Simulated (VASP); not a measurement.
Output of a VASP run:

File OSZICAR:
```
       N       E                     dE             d eps       ncg     rms          rms(c)
DAV:   1     0.112901999248E+03    0.11290E+03   -0.32631E+03  2016   0.136E+03
DAV:   2     0.101388212593E+02   -0.10276E+03   -0.10136E+03  2840   0.293E+02
DAV:   3    -0.413263831900E+01   -0.14271E+02   -0.13832E+02  3376   0.125E+02
DAV:   4    -0.554904872074E+01   -0.14164E+01   -0.13991E+01  3934   0.333E+01
DAV:   5    -0.566222744509E+01   -0.11318E+00   -0.11299E+00  3288   0.921E+00    0.247E+00
DAV:   6    -0.565802644127E+01    0.42010E-02   -0.20168E-01  4006   0.424E+00    0.129E+00
DAV:   7    -0.564815511366E+01    0.98713E-02   -0.15164E-02  3376   0.102E+00    0.466E-01
DAV:   8    -0.564698042986E+01    0.11747E-02   -0.26395E-03  3980   0.530E-01    0.155E-01
DAV:   9    -0.564693054684E+01    0.49883E-04   -0.26556E-04  3256   0.125E-01    0.385E-02
DAV:  10    -0.564695022867E+01   -0.19682E-04   -0.80797E-05  3968   0.104E-01    0.582E-03
DAV:  11    -0.564694984554E+01    0.38312E-06   -0.42551E-06  3336   0.172E-02
   1 F= -.56469498E+01 E0= -.56460912E+01  d E =-.171735E-02  mag=     0.0000    -0.0000     0.0000
       N       E                     dE             ncg
```

### OUTCAR
```
------------------------ aborting loop because EDIFF is reached ----------------------------------------
  FORCE on cell =-STRESS in cart. coord.  units (eV):
  Direction    XX          YY          ZZ          XY          YZ          ZX
  --------------------------------------------------------------------------------------
  Total       -0.0207973     -0.0207973     -0.0207973      0.0000000      0.0000000      0.0000000
  in kB       -0.9753599     -0.9753599     -0.9753599      0.0000000      0.0000000      0.0000000
  external PRESSURE =      -0.9753599 kB  Pullay stress =       0.0000000 kB
  volume of cell :       34.16
      direct lattice vectors                 reciprocal lattice vectors
     0.000000000  2.575376479  2.575376479    -0.194146372  0.194146372  0.194146372
     2.575376479  0.000000000  2.575376479     0.194146372 -0.194146372  0.194146372
     2.575376479  2.575376479  0.000000000     0.194146372  0.194146372 -0.194146372
 POSITION                                       TOTAL-FORCE (eV/Angst)
 -----------------------------------------------------------------------------------
      0.00000      0.00000      0.00000         0.000000      0.000000      0.000000
 -----------------------------------------------------------------------------------
    total drift:                                0.000000     -0.000000      0.000000
  FREE ENERGIE OF THE ION-ELECTRON SYSTEM (eV)
  ---------------------------------------------------
  free  energy   TOTEN  =        -5.6469498455 eV

  energy  without entropy=       -5.6452324974  energy(sigma->0) =       -5.64609117

 Ion:    1  E_soc:     -0.6052534
```
(Selected blocks of OUTCAR.)

### POSCAR
```
La
1
    0.0000000000     2.5753764786     2.5753764786
    2.5753764786     0.0000000000     2.5753764786
    2.5753764786     2.5753764786     0.0000000000
La
1
Direct
  0.0000000000   0.0000000000   0.0000000000
```

### Question
Reconstruct the remaining input files.

### Answer
One answer among several that fit: the input of the run itself, PBEsol GGA with spin-orbit coupling, plane waves, VASP's PBE PAW potentials (set 64).

### KPOINTS_OPT
```
k-points along high-symmetry lines
8
Line-mode
Reciprocal
  0.000000   0.000000   0.000000 ! GAMMA
  0.500000   0.000000   0.500000 ! X

  0.500000   0.000000   0.500000 ! X
  0.625000   0.250000   0.625000 ! U

  0.375000   0.375000   0.750000 ! K
  0.000000   0.000000   0.000000 ! GAMMA

  0.000000   0.000000   0.000000 ! GAMMA
  0.500000   0.500000   0.500000 ! L

  0.500000   0.500000   0.500000 ! L
  0.500000   0.250000   0.750000 ! W

  0.500000   0.250000   0.750000 ! W
  0.500000   0.000000   0.500000 ! X
```

**INCAR**
```
ALGO  =  Normal
EDIFF  =  1E-6
ENCUT  =  400
GGA  =  PS
GGA_COMPAT  =  .FALSE.
ISMEAR  =  0
LASPH  =  .TRUE.
LCHARG  =  .FALSE.
LMAXMIX  =  6
LREAL  =  .FALSE.
LSORBIT  =  .TRUE.
LWAVE  =  .FALSE.
MAGMOM  =  3*0
NELM  =  100
PREC  =  Accurate
SIGMA  =  0.05
SYSTEM  =  La
```

### KPOINTS
```
Automatic mesh
0
Gamma
11 11 11
0 0 0
```

POTCAR, in this order: La (PBE.64 set). Program: vasp_ncl.

The structure was generated: La was put into the fcc type (Fm-3m), which need not be its known phase. It was relaxed first, which changed the volume by -9 %.
